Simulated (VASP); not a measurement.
# TiSiPb with PBE + D4: from relaxation to properties, part 2 of 6

Aim: relax TiSiPb, then compute properties on the relaxed cell. The cell is invented: it takes the structure of a Materials Project entry for SrSiGe (space group 187 there), with some of its atoms replaced by other elements, volume scaled by an estimate. It may not be a known or stable phase.

VASP 6.6.1; PBE with D4; plane waves and PAW (Pb_d, Ti_sv, Si); invented cell.

Still holding for the runs below: The k-mesh is coarse for a metal.

So far. Step 2 (Rough relaxation of the start cell): It ends with forces that vanish by symmetry and a pressure of 0.00 GPa.

### Step 3. Full relaxation (PBE + D4)

Properties are meant for the cell that this level of theory prefers, so cell and atoms are relaxed first (ISIF = 3) until forces and stress are small; EDIFFG sets the threshold.

File INCAR:

```
SYSTEM = TiSiPb
PREC = Accurate
ENCUT = 400
EDIFF = 1E-06
NELM = 100
ISMEAR = 1
SIGMA = 0.2
LREAL = .FALSE.
ALGO = Normal
GGA = PE
IVDW = 13
NBANDS = 21
LORBIT = 11
LWAVE = .FALSE.
LCHARG = .FALSE.
IBRION = 2
NSW = 60
ISIF = 3
EDIFFG = -0.01
```

File POSCAR:

```
TiSiPb
1.0
    4.3176947077      0.0000000000      0.0000000000
   -2.1588473539      3.7392327854      0.0000000000
    0.0000000000      0.0000000000      3.8606035550
Pb Ti Si
1 1 1
Direct
    0.6666666700      0.3333333300      0.0000000000
    0.0000000000      0.0000000000      0.5000000000
    0.3333333300      0.6666666700      0.5000000000
```

File KPOINTS:

```
Automatic mesh
0
Gamma
6 6 6
0 0 0
```

PAW data sets: Pb_d, Ti_sv and Si (PBE family, release 64).

The run is started by

```bash
> mpirun -np 1 vasp_std
```

What it wrote:

```text
[... set-up lines as in an earlier step ...]
 entering main loop
       N       E                     dE             d eps       ncg     rms          rms(c)
DAV:   1     0.280727263988E+03    0.28073E+03   -0.13282E+04  1176   0.140E+03
DAV:   2     0.756047034837E+01   -0.27317E+03   -0.26673E+03  1191   0.407E+02
DAV:   3    -0.162817928885E+02   -0.23842E+02   -0.23210E+02  2069   0.122E+02
DAV:   4    -0.180198405440E+02   -0.17380E+01   -0.17146E+01  1549   0.227E+01
DAV:   5    -0.181583928289E+02   -0.13855E+00   -0.13836E+00  1771   0.578E+00    0.101E+01
DAV:   6    -0.171868510427E+02    0.97154E+00   -0.16978E+01  1522   0.300E+01    0.842E+00
DAV:   7    -0.161579229815E+02    0.10289E+01   -0.62653E+00  1481   0.211E+01    0.338E+00
DAV:   8    -0.160888993031E+02    0.69024E-01   -0.45429E-01  1325   0.578E+00    0.100E+00
DAV:   9    -0.160862835704E+02    0.26157E-02   -0.49938E-02  1706   0.145E+00    0.383E-01
DAV:  10    -0.160857690999E+02    0.51447E-03   -0.40598E-03  1760   0.551E-01    0.158E-01
DAV:  11    -0.160860751976E+02   -0.30610E-03   -0.70873E-04  1573   0.230E-01    0.110E-01
DAV:  12    -0.160859092593E+02    0.16594E-03   -0.43297E-04  1576   0.181E-01    0.876E-03
DAV:  13    -0.160859107129E+02   -0.14535E-05   -0.24537E-05  1591   0.335E-02    0.442E-03
DAV:  14    -0.160859103755E+02    0.33740E-06   -0.98606E-07  1123   0.106E-02
   1 F= -.17144836E+02 E0= -.17142441E+02  d E =-.171448E+02
 curvature:   0.00 expect dE= 0.000E+00 dE for cont linesearch  0.000E+00
 trial: gam= 0.00000 g(F)=  0.883E-43 g(S)=  0.798E-02 ort = 0.000E+00 (trialstep = 0.100E+01)
 search vector abs. value=  0.798E-02
 bond charge predicted
       N       E                     dE             d eps       ncg     rms          rms(c)
DAV:   1    -0.161122574562E+02   -0.26347E-01   -0.12187E+00  1261   0.135E+01    0.116E+00
DAV:   2    -0.160938931649E+02    0.18364E-01   -0.94134E-02  1343   0.343E+00    0.561E-01
DAV:   3    -0.160888296402E+02    0.50635E-02   -0.22514E-02  1643   0.158E+00    0.432E-01
DAV:   4    -0.160851755031E+02    0.36541E-02   -0.83994E-03  1662   0.107E+00    0.837E-02
DAV:   5    -0.160851349174E+02    0.40586E-04   -0.15962E-03  1737   0.268E-01    0.662E-02
DAV:   6    -0.160851559444E+02   -0.21027E-04   -0.14934E-04  1652   0.103E-01    0.178E-02
DAV:   7    -0.160851560565E+02   -0.11214E-06   -0.17392E-05  1723   0.393E-02    0.464E-03
DAV:   8    -0.160851565573E+02   -0.50081E-06   -0.71159E-07   977   0.858E-03
   2 F= -.17150148E+02 E0= -.17148602E+02  d E =-.531237E-02
[...]
3 F= -.17150605E+02 E0= -.17149282E+02  d E =-.576908E-02
[...]
4 F= -.17152878E+02 E0= -.17151838E+02  d E =-.227302E-02
 trial-energy change:   -0.002273  1 .order   -0.002230   -0.004011   -0.000450
 step:   1.1959(harm=  1.2059)  dis= 0.00000  next Energy=   -17.152904 (dE=-0.230E-02)
 bond charge predicted
       N       E                     dE             d eps       ncg     rms          rms(c)
DAV:   1    -0.160988280394E+02   -0.21112E-02   -0.21199E-02  1381   0.201E+00    0.214E-01
DAV:   2    -0.160984582325E+02    0.36981E-03   -0.42255E-03  1400   0.777E-01    0.128E-01
DAV:   3    -0.160980612652E+02    0.39697E-03   -0.12392E-03  1466   0.356E-01    0.519E-02
DAV:   4    -0.160980098403E+02    0.51425E-04   -0.23865E-04  1803   0.183E-01    0.121E-02
DAV:   5    -0.160980120851E+02   -0.22448E-05   -0.36243E-05  1629   0.343E-02    0.111E-02
DAV:   6    -0.160980129539E+02   -0.86883E-06   -0.29008E-06  1596   0.998E-03
   5 F= -.17152902E+02 E0= -.17151881E+02  d E =-.229734E-02
 curvature:  -0.85 expect dE=-0.205E-04 dE for cont linesearch -0.629E-05
 trial: gam=-0.06726 g(F)=  0.165E-42 g(S)=  0.242E-04 ort = 0.198E-03 (trialstep = 0.110E+01)
 search vector abs. value=  0.215E-04
 reached required accuracy - stopping structural energy minimisation
```

Wall time 70 s (1 MPI rank of AMD EPYC 7R43, shared host); peak memory 0.14 GiB.

OUTCAR, selected parts (step 3):

```text
  LATTYP: Found a hexagonal cell.
 ALAT       =     4.3176947077
 C/A-ratio  =     0.8941353700

The static configuration has the point symmetry D_3h.

 Found     28 irreducible k-points:

   k-points           NKPTS =     28   k-points in BZ     NKDIM =     28   number of bands    NBANDS=     21

   dimension x,y,z NGX =    28 NGY =   28 NGZ =   28
   dimension x,y,z NGXF=    56 NGYF=   56 NGZF=   56

   ENCUT  =  400.0 eV  29.40 Ry    5.42 a.u.   7.04  7.04  6.30*2*pi/ulx,y,z

   NELECT =      30.0000    total number of electrons

 E-fermi :   7.8669

 k-point     1 :       0.0000    0.0000    0.0000
  band No.  band energies     occupation
    ...
     10      -3.3159      2.00000
     11       3.7112      2.00000
     12       5.3543      2.00000
     13       5.3543      2.00000
     14       6.8192      2.00000
     15       8.4102     -0.00084
     16       8.9132     -0.00000
     17       8.9132     -0.00000
     18      10.0017     -0.00000
     19      10.0017     -0.00000
    ...

 k-point     2 :       0.1667    0.0000    0.0000
  band No.  band energies     occupation
    ...
     10      -3.0184      2.00000
     11       2.7989      2.00000
     12       5.4363      2.00000
     13       5.8865      2.00000
     14       6.7773      2.00000
     15       7.9484      0.36983
     16       8.8883     -0.00000
     17       9.3249     -0.00000
     18       9.3816     -0.00000
     19       9.5301     -0.00000
    ...

  DFT-D4 for vdW energy calculation

  Edisp (eV):   -1.05489

  Total       0.02394     0.02394     0.01888    -0.00000    -0.00000     0.00000
  in kB       0.61241     0.61241     0.48315    -0.00000    -0.00000     0.00000
  external pressure =        0.57 kB  Pullay stress =        0.00 kB

  energy-cutoff  :      400.00
  volume of cell :       62.62
      direct lattice vectors                 reciprocal lattice vectors
     4.283694857  0.000000000 -0.000000000     0.233443332  0.134778589 -0.000000000
    -2.141847429  3.709788064  0.000000000    -0.000000000  0.269557178 -0.000000000
     0.000000000  0.000000000  3.940401550     0.000000000 -0.000000000  0.253781242

 POSITION                                       TOTAL-FORCE (eV/Angst)
 -----------------------------------------------------------------------------------
      2.14185      1.23660      0.00000        -0.000000     -0.000000      0.000000
     -0.00000      0.00000      1.97020         0.000000      0.000000     -0.000000
     -0.00000      2.47319      1.97020         0.000000      0.000000     -0.000000
 -----------------------------------------------------------------------------------
    total drift:                               -0.000018      0.000010     -0.000000

  FREE ENERGIE OF THE ION-ELECTRON SYSTEM (eV)
  ---------------------------------------------------
  free  energy   TOTEN  =       -17.1529019929 eV

  energy  without entropy=      -17.1498378169  energy(sigma->0) =      -17.15188060

 total charge
# of ion       s       p       d       tot
------------------------------------------
    1        1.307   0.878   9.823  12.008
    2        2.190   6.089   2.011  10.290
    3        0.824   0.876   0.000   1.700
--------------------------------------------------
tot          4.321   7.843  11.833  23.997

[... 2 parts as in an earlier step ...]

[... 7 further parts left out ...]
```

The steps of the relaxation:

| step | energy less that of the first step (eV) | largest force (eV/Å) | pressure (GPa) | volume (Å³) |
| --- | --- | --- | --- | --- |
| 1 | 0.0000 | 0.0000 | -0.29 | 62.33 |
| 2 | -0.0053 | 0.0000 | 0.43 | 61.99 |
| 3 | -0.0058 | 0.0000 | 0.67 | 61.86 |
| 4 | -0.0080 | 0.0000 | 0.09 | 62.54 |
| 5 | -0.0081 | 0.0000 | 0.06 | 62.62 |

| conventional cell, symmetrised | before | after | change |
| --- | --- | --- | --- |
| a (Å) | 4.318 | 4.284 | -0.8 % |
| b (Å) | 4.318 | 4.284 | -0.8 % |
| c (Å) | 3.861 | 3.940 | +2.1 % |
| volume (Å³/atom) | 20.78 | 20.87 | +0.5 % |

Final coordinates:

```
Pb Ti Si
1.0
     4.28369    0.00000    0.00000
    -2.14185    3.70979    0.00000
     0.00000    0.00000    3.94040
Pb Ti Si
1 1 1
Cartesian
  2.1418 1.2366 0.0000
  0.0000 0.0000 1.9702
  0.0000 2.4732 1.9702
```

This step gave:

| Quantity | Value |
| --- | --- |
| irreducible k-points | 28 |
| free energy (TOTEN) | -17.15 eV |
| energy at zero smearing | -17.15 eV |
| Fermi energy | 7.867 eV |
| pressure | 0.05693 GPa |
| SCF cycles over all ionic steps | 44 |

It ends with forces that vanish by symmetry and a pressure of 0.06 GPa.

### Step 4. Density, ELF and potential (PBE + D4)

The relaxed cell gets a fresh self-consistent run, on a basis set for its own volume, to fix the density and to check the remaining stress.

Edit INCAR of step 3 so:

```diff
@@ -14,6 +14,5 @@
 LWAVE = .FALSE.
-LCHARG = .FALSE.
-IBRION = 2
-NSW = 60
-ISIF = 3
-EDIFFG = -0.01
+LCHARG = .TRUE.
+ISIF = 2
+LELF = .TRUE.
+LVHAR = .TRUE.
```

File POSCAR:

```
TiSiPb
1.0
    4.2836948574      0.0000000000      0.0000000000
   -2.1418474288      3.7097880636      0.0000000000
    0.0000000000      0.0000000000      3.9404015496
Pb Ti Si
1 1 1
Direct
    0.6666666700      0.3333333300      0.0000000000
    0.0000000000      0.0000000000      0.5000000000
    0.3333333300      0.6666666700      0.5000000000
```

KPOINTS is that of step 3.

The run is started by

```bash
> mpirun -np 1 vasp_std
```

What it wrote:

```text
[... set-up lines as in an earlier step ...]
 entering main loop
       N       E                     dE             d eps       ncg     rms          rms(c)
DAV:   1     0.287385535245E+03    0.28739E+03   -0.13170E+04  1176   0.141E+03
DAV:   2     0.843583565918E+01   -0.27895E+03   -0.27212E+03  1191   0.409E+02
DAV:   3    -0.164006275434E+02   -0.24836E+02   -0.24064E+02  2093   0.124E+02
DAV:   4    -0.180522311470E+02   -0.16516E+01   -0.16349E+01  1585   0.225E+01
DAV:   5    -0.181628528725E+02   -0.11062E+00   -0.11057E+00  1765   0.534E+00    0.102E+01
DAV:   6    -0.171091906474E+02    0.10537E+01   -0.16364E+01  1504   0.298E+01    0.818E+00
DAV:   7    -0.161700567951E+02    0.93913E+00   -0.61281E+00  1511   0.207E+01    0.339E+00
DAV:   8    -0.160999624759E+02    0.70094E-01   -0.43191E-01  1394   0.564E+00    0.982E-01
DAV:   9    -0.160991448399E+02    0.81764E-03   -0.48621E-02  1668   0.140E+00    0.397E-01
DAV:  10    -0.160983973919E+02    0.74745E-03   -0.52254E-03  1785   0.633E-01    0.143E-01
DAV:  11    -0.160987451868E+02   -0.34779E-03   -0.93504E-04  1570   0.256E-01    0.125E-01
DAV:  12    -0.160985431278E+02    0.20206E-03   -0.56058E-04  1544   0.210E-01    0.874E-03
DAV:  13    -0.160985456617E+02   -0.25338E-05   -0.32388E-05  1689   0.364E-02    0.652E-03
DAV:  14    -0.160985451119E+02    0.54976E-06   -0.13071E-06  1201   0.115E-02
   1 F= -.17153434E+02 E0= -.17152412E+02  d E =-.306646E-02
```

Run time: 22 s. Hardware: 1 MPI rank; peak memory 0.14 GiB.

OUTCAR, selected parts (step 4):

```text
  LATTYP: Found a hexagonal cell.
 ALAT       =     4.2836948574
 C/A-ratio  =     0.9198604664

The static configuration has the point symmetry D_3h.

 Found     28 irreducible k-points:

   ENCUT  =  400.0 eV  29.40 Ry    5.42 a.u.   6.99  6.99  6.43*2*pi/ulx,y,z

   NELECT =      30.0000    total number of electrons

 E-fermi :   7.8667

 k-point     1 :       0.0000    0.0000    0.0000
  band No.  band energies     occupation
    ...
     10      -3.3157      2.00000
     11       3.7112      2.00000
     12       5.3542      2.00000
     13       5.3542      2.00000
     14       6.8191      2.00000
     15       8.4097     -0.00084
     16       8.9129     -0.00000
     17       8.9129     -0.00000
     18      10.0016     -0.00000
     19      10.0016     -0.00000
    ...

 k-point     2 :       0.1667   -0.0000    0.0000
  band No.  band energies     occupation
    ...
     10      -3.0184      2.00000
     11       2.7989      2.00000
     12       5.4360      2.00000
     13       5.8864      2.00000
     14       6.7772      2.00000
     15       7.9480      0.37089
     16       8.8879     -0.00000
     17       9.3245     -0.00000
     18       9.3814     -0.00000
     19       9.5298     -0.00000
    ...

  DFT-D4 for vdW energy calculation

  Edisp (eV):   -1.05489

  Total       0.00725     0.00725     0.01750    -0.00000    -0.00000     0.00000
  in kB       0.18555     0.18555     0.44772    -0.00000    -0.00000     0.00000
  external pressure =        0.27 kB  Pullay stress =        0.00 kB

  energy-cutoff  :      400.00
  volume of cell :       62.62
      direct lattice vectors                 reciprocal lattice vectors
     4.283694857  0.000000000  0.000000000     0.233443332  0.134778589  0.000000000
    -2.141847429  3.709788064  0.000000000     0.000000000  0.269557178  0.000000000
     0.000000000  0.000000000  3.940401550     0.000000000  0.000000000  0.253781242

 POSITION                                       TOTAL-FORCE (eV/Angst)
 -----------------------------------------------------------------------------------
      2.14185      1.23660      0.00000        -0.000000      0.000000      0.000000
      0.00000      0.00000      1.97020         0.000000      0.000000      0.000000
     -0.00000      2.47319      1.97020         0.000000     -0.000000      0.000000
 -----------------------------------------------------------------------------------
    total drift:                               -0.000018      0.000010     -0.000000

  FREE ENERGIE OF THE ION-ELECTRON SYSTEM (eV)
  ---------------------------------------------------
  free  energy   TOTEN  =       -17.1534341509 eV

  energy  without entropy=      -17.1503676913  energy(sigma->0) =      -17.15241200

 total charge
# of ion       s       p       d       tot
------------------------------------------
    1        1.307   0.877   9.823  12.008
    2        2.190   6.089   2.011  10.290
    3        0.824   0.876   0.000   1.700
--------------------------------------------------
tot          4.321   7.842  11.834  23.998

[... 3 parts as in an earlier step ...]

[... 7 further parts left out ...]
```

This step gave:

```
SCF cycles : 14
pressure   : 0.02729 GPa
```

Valence electrons inside each PAW sphere by angular momentum. Sphere charges, by row:

| atom | s (e) | p (e) | d (e) | tot (e) |
| --- | --- | --- | --- | --- |
| Pb1 | 1.307 | 0.877 | 9.823 | 12.01 |
| Ti2 | 2.19 | 6.089 | 2.011 | 10.29 |
| Si3 | 0.824 | 0.876 | 0 | 1.7 |

ELF in the ab plane at fractional z = 0.500, with atoms of Ti and Si within 0.2 Å of it. It is the smooth field of the valence electrons, not physical close to the nuclei.

Ten even steps from '_' (0.08) to '@' (0.96), each cell a mean:
```
%%++::--**########++::::**@@
==::--**%%##**##%%**::::++**
..--##%%**==++%%%%**::..::::
--**%%**::__==##%%++..______
**##**--__..++####==..____::
**##**====++####++::____..--
**##%%%%%%####++::______..==
**##%%%%##**==::________..--
--========--..__________..::
..::::..____________________
--==--..______......______..
%%%%++..__..::----::____::++
@@%%==....==++++++==....++%%
```
Columns run along a (4.3 Å), rows up along b (4.3 Å). Atoms in or near the plane, at fractional coordinates: Ti at (0.00, 0.00), Si at (0.33, 0.67).

Electrostatic potential energy in the ab plane at fractional z = 0.500, with atoms of Ti and Si within 0.2 Å of it. With pseudopotentials it is smooth inside the atoms' cores, unlike the true potential.

Ten even steps from '_' (-81 eV) to '@' (2 eV), each cell a mean:
```
::--**%%@@@@@@@@@@@@%%**--::
==**%%@@%%****##%%@@%%**==--
##%%%%##==....++%%@@%%##****
@@@@##--______++%%@@@@@@@@@@
@@%%++______::%%@@@@@@@@@@@@
@@%%++....--##@@@@@@@@@@@@@@
@@%%##++**%%@@@@@@@@@@@@@@@@
@@@@%%%%@@@@@@@@@@@@@@@@@@@@
@@@@@@@@@@@@@@@@@@@@@@@@@@@@
%%####%%@@@@@@@@@@@@@@@@@@@@
++==++##@@@@@@@@@@@@@@@@%%##
::::==##@@@@@@@@@@@@@@@@**==
..::==##@@@@@@@@@@@@@@##==::
```
Columns run along a (4.3 Å; values clipped at the 3rd and 97th percentile), rows up along b (4.3 Å). Atoms in or near the plane, at fractional coordinates: Ti at (0.00, 0.00), Si at (0.33, 0.67).

Valence density in the ab plane at fractional z = 0.500, with atoms of Ti and Si within 0.2 Å of it. It is the smooth field of the valence electrons, not physical close to the nuclei.

Ten steps, logarithmic in the rise over the least value, from '_' (0 e/Å³) to '@' (13 e/Å³), each cell a mean:
```
@@##==--::::::::::::--++%%@@
**++------------------++####
----------::::--------======
::------..__::----::::::::::
::----::__..::--::::......::
::----::::::--::::........::
::----------::::..........::
::--------::::............::
::------::::..............::
--------::................::
******==::..............::==
%%%%##==::............::++##
@@@@**--::::::::::::::==##@@
```
Columns run along a (4.3 Å), rows up along b (4.3 Å). Atoms in or near the plane, at fractional coordinates: Ti at (0.00, 0.00), Si at (0.33, 0.67).

In this run the pressure is 0.03 GPa, small enough to go on.

(Part 2 of 6 ends here.)

[Lines on the potential files, build, host, timing and source positions are cut from VASP's logs without a mark.]

[Logs are printed without paths, hosts, clocks, repeated set-up lines and the standing remarks that a program may print on its own settings, such as how far it seeks lower states.]

[Hosts, paths, dates, database ids (printed as entryN), source tags and the programs' standing remarks are cut or masked in the printed files.]

[A measured line is paired with the nearest computed mode of its activity, which favours agreement.]

[In band tables of VASP the shares of atoms and orbitals are scaled to a sum of 1 inside the atoms' spheres.]
